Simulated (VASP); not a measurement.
Calculation: PBE GGA, VASP's PBE PAW potentials (set 64) (plane waves; VASP).

A VASP calculation is set up with these files.

### INCAR
```
# general
SYSTEM   =  Ga
PREC     =  Accurate
ENCUT    =  480
LREAL    =  .False.   # projection in real space or not
LASPH    =  .True.   # aspherical one-centre terms

# electronic loop
EDIFF    =  1E-7   # SCF stop (eV)
NELM     =  100   # most electronic steps
ALGO     =  Normal   # blocked Davidson
LMAXMIX  =  4   # l cut-off of mixed one-centre charges

# smearing
ISMEAR   =  1   # Methfessel-Paxton
SIGMA    =  0.1

# functional
GGA      =  PE   # PBE

# ions
IBRION   =  2   # conjugate gradients
NSW      =  40   # most ionic steps
ISIF     =  3
EDIFFG   =  -0.01   # ionic stop
PSTRESS  =  50   # kbar

# output
LWAVE    =  .False.
LCHARG   =  .False.
```

### POSCAR
```
Ga
1
    2.1903554941    -3.7917873596    -0.0000000000
    2.1903554941     3.7917873596     0.0000000000
    0.0000000000     0.0000000000     4.5009426077
Ga
4
Direct
  0.1549854430   0.8450145570   0.9177507739
  0.3450145570   0.6549854430   0.4177507739
  0.6549854430   0.3450145570   0.5822492261
  0.8450145570   0.1549854430   0.0822492261
```

**KPOINTS**
```
Automatic mesh
0
Gamma
8 8 6
0 0 0
```

POTCAR, in this order: Ga_d (PBE.64 set). Program: vasp_std.

Output

### OSZICAR
```
       N       E                     dE             d eps       ncg     rms          rms(c)
DAV:   1     0.348814398754E+03    0.34881E+03   -0.25086E+04  5247   0.308E+03
DAV:   2     0.283969908944E+02   -0.32042E+03   -0.31548E+03  5376   0.551E+02
DAV:   3    -0.104526276023E+02   -0.38850E+02   -0.38398E+02  5782   0.151E+02
DAV:   4    -0.115965180720E+02   -0.11439E+01   -0.11337E+01  6041   0.298E+01
DAV:   5    -0.116202595261E+02   -0.23741E-01   -0.23735E-01  6118   0.435E+00    0.266E+00
DAV:   6    -0.115352135234E+02    0.85046E-01   -0.22834E-01  6271   0.696E+00    0.145E+00
DAV:   7    -0.115182572275E+02    0.16956E-01   -0.63902E-02  7349   0.296E+00    0.323E-01
DAV:   8    -0.115169074705E+02    0.13498E-02   -0.14838E-02  5733   0.144E+00    0.479E-02
DAV:   9    -0.115170717358E+02   -0.16427E-03   -0.10853E-03  6021   0.374E-01    0.266E-02
DAV:  10    -0.115170827118E+02   -0.10976E-04   -0.23100E-04  6022   0.177E-01    0.544E-03
DAV:  11    -0.115170835165E+02   -0.80466E-06   -0.38633E-05  6050   0.786E-02    0.435E-03
DAV:  12    -0.115170833254E+02    0.19106E-06   -0.85244E-06  6231   0.340E-02    0.523E-04
DAV:  13    -0.115170834525E+02   -0.12703E-06   -0.99847E-07  6807   0.835E-03    0.521E-04
DAV:  14    -0.115170833771E+02    0.75390E-07   -0.48644E-08  3418   0.186E-03
   1 F= -.91838860E+01 E0= -.91840579E+01  d E =-.918389E+01
```

### OUTCAR
```
------------------------ aborting loop because EDIFF is reached ----------------------------------------
  FORCE on cell =-STRESS in cart. coord.  units (eV):
  Direction    XX          YY          ZZ          XY          YZ          ZX
  --------------------------------------------------------------------------------------
  Total        2.3424877      2.3391930      2.3150089      0.0000000     -0.0000000      0.0000000
  in kB       50.1990900     50.1284859     49.6102255      0.0000000     -0.0000000      0.0000000
  external PRESSURE =      -0.0207329 kB  Pullay stress =      50.0000000 kB
  volume of cell :       74.76
      direct lattice vectors                 reciprocal lattice vectors
     2.190355494 -3.791787360  0.000000000     0.228273448 -0.131863934  0.000000000
     2.190355494  3.791787360  0.000000000     0.228273448  0.131863934  0.000000000
     0.000000000  0.000000000  4.500942608     0.000000000  0.000000000  0.222175683
 POSITION                                       TOTAL-FORCE (eV/Angst)
 -----------------------------------------------------------------------------------
      2.19036      2.61644      4.13074         0.000000      0.001288     -0.004545
      2.19036      1.17534      1.88027         0.000000     -0.001288     -0.004545
      2.19036     -1.17534      2.62067         0.000000      0.001288      0.004545
      2.19036     -2.61644      0.37020         0.000000     -0.001288      0.004545
 -----------------------------------------------------------------------------------
    total drift:                               -0.000000      0.000000     -0.000000
  FREE ENERGIE OF THE ION-ELECTRON SYSTEM (eV)
  ---------------------------------------------------
  free  energy   TOTEN  =       -11.5170833771 eV

  energy  without entropy=      -11.5175989064  energy(sigma->0) =      -11.51725522
  enthalpy is  TOTEN    =        -9.1838860313 eV   P V=        2.3331973458

 reached required accuracy - stopping structural energy minimisation
```
(Selected blocks of OUTCAR.)

The compound is Ga in the alpha structure. It was relaxed first under an external pressure of 5 GPa.
